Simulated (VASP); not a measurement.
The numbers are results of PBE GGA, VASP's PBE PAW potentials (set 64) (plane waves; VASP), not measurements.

VASP input:

### POSCAR
```
Na2S
4.6330260
  0.0000000000   0.7071068510   0.7071068510
  0.7071068510   0.0000000000   0.7071068510
  0.7071068510   0.7071068510   0.0000000000
Na S
2 1
Cart
  0.3535534255   0.3535534255   0.3535534255
  1.0606602765   1.0606602765   1.0606602765
  0.0000000000   0.0000000000   0.0000000000
```

File KPOINTS:
```
Regular mesh
0
gamma
6 6 6
```

INCAR:
```
SYSTEM = Na2S
PREC = Accurate; ENCUT = 480; LREAL = .FALSE.
LASPH = .TRUE.
EDIFF = 1E-7; NELM = 100; ALGO = Normal
ISMEAR = 0; SIGMA = 0.05
GGA = PE
ISIF = 2
LWAVE = .FALSE.; LCHARG = .FALSE.
```

POTCAR, in this order: Na_pv S (PBE.64 set). Program: vasp_std.

Output of the run:

File OUTCAR:
```
 ion  position               nearest neighbor table
   1  0.250  0.250  0.250-
   2  0.750  0.750  0.750-
   3  0.000  0.000  0.000-
  LATTYP: Found a face centered cubic cell.
 ALAT       =     6.5520888512
 Subroutine PRICEL returns:
 Original cell was already a primitive cell.
 Subroutine GETGRP returns: Found 48 space group operations
The static configuration has the point symmetry O_h .
The dynamic configuration has the point symmetry O_h .
 Subroutine INISYM returns: Found 48 space group operations
 Subroutine IBZKPT returns following result:
 Found     16 irreducible k-points:

 Following reciprocal coordinates:
            Coordinates               Weight
  0.000000  0.000000  0.000000      1.000000
  0.166667  0.000000  0.000000      8.000000
  0.333333  0.000000  0.000000      8.000000
  0.500000  0.000000  0.000000      4.000000
  0.166667  0.166667  0.000000      6.000000
  0.333333  0.166667  0.000000     24.000000
  0.500000  0.166667  0.000000     24.000000
 -0.333333  0.166667  0.000000     24.000000
...
```

**OSZICAR**
```
       N       E                     dE             d eps       ncg     rms          rms(c)
DAV:   1     0.144236183922E+03    0.14424E+03   -0.10093E+04   448   0.141E+03
DAV:   2     0.601056745918E+00   -0.14364E+03   -0.14071E+03   484   0.356E+02
DAV:   3    -0.106208214714E+02   -0.11222E+02   -0.11173E+02   556   0.983E+01
DAV:   4    -0.108228538862E+02   -0.20203E+00   -0.20193E+00   544   0.145E+01
DAV:   5    -0.108272549250E+02   -0.44010E-02   -0.44008E-02   606   0.212E+00    0.369E+00
DAV:   6    -0.100171165278E+02    0.81014E+00   -0.17995E+00   506   0.667E+00    0.297E+00
DAV:   7    -0.996466951596E+01    0.52447E-01   -0.23830E-01   516   0.246E+00    0.194E+00
DAV:   8    -0.997362873374E+01   -0.89592E-02   -0.17791E-02   454   0.128E+00    0.573E-01
DAV:   9    -0.997362562141E+01    0.31123E-05   -0.65620E-04   598   0.222E-01    0.394E-01
DAV:  10    -0.997538022138E+01   -0.17546E-02   -0.31960E-03   448   0.352E-01    0.106E-01
DAV:  11    -0.997542977203E+01   -0.49551E-04   -0.12503E-04   514   0.106E-01    0.941E-03
DAV:  12    -0.997544938232E+01   -0.19610E-04   -0.40242E-05   448   0.357E-02    0.495E-03
DAV:  13    -0.997544978439E+01   -0.40207E-06   -0.39231E-06   550   0.111E-02    0.403E-03
DAV:  14    -0.997544971876E+01    0.65630E-07   -0.26951E-07   480   0.667E-03
   1 F= -.99754497E+01 E0= -.99754497E+01  d E =-.679264E-20
```

File OUTCAR:
```
------------------------ aborting loop because EDIFF is reached ----------------------------------------
  FORCE on cell =-STRESS in cart. coord.  units (eV):
  Direction    XX          YY          ZZ          XY          YZ          ZX
  --------------------------------------------------------------------------------------
  Total        0.0794112      0.0794112      0.0794112      0.0000000      0.0000000     -0.0000000
  in kB        1.8093111      1.8093111      1.8093111      0.0000000      0.0000000     -0.0000000
  external PRESSURE =       1.8093111 kB  Pullay stress =       0.0000000 kB
  volume of cell :       70.32
      direct lattice vectors                 reciprocal lattice vectors
     0.000000000  3.276044426  3.276044426    -0.152623083  0.152623083  0.152623083
     3.276044426  0.000000000  3.276044426     0.152623083 -0.152623083  0.152623083
     3.276044426  3.276044426  0.000000000     0.152623083  0.152623083 -0.152623083
 POSITION                                       TOTAL-FORCE (eV/Angst)
 -----------------------------------------------------------------------------------
      1.63802      1.63802      1.63802         0.000000      0.000000     -0.000000
      4.91407      4.91407      4.91407        -0.000000     -0.000000      0.000000
      0.00000      0.00000      0.00000         0.000000     -0.000000      0.000000
 -----------------------------------------------------------------------------------
    total drift:                                0.000000      0.000000      0.000000
  FREE ENERGIE OF THE ION-ELECTRON SYSTEM (eV)
  ---------------------------------------------------
  free  energy   TOTEN  =        -9.9754497188 eV

  energy  without entropy=       -9.9754497188  energy(sigma->0) =       -9.97544972
```
(Selected blocks of OUTCAR.)

The compound is Na2S in the antifluorite structure. It was relaxed first.
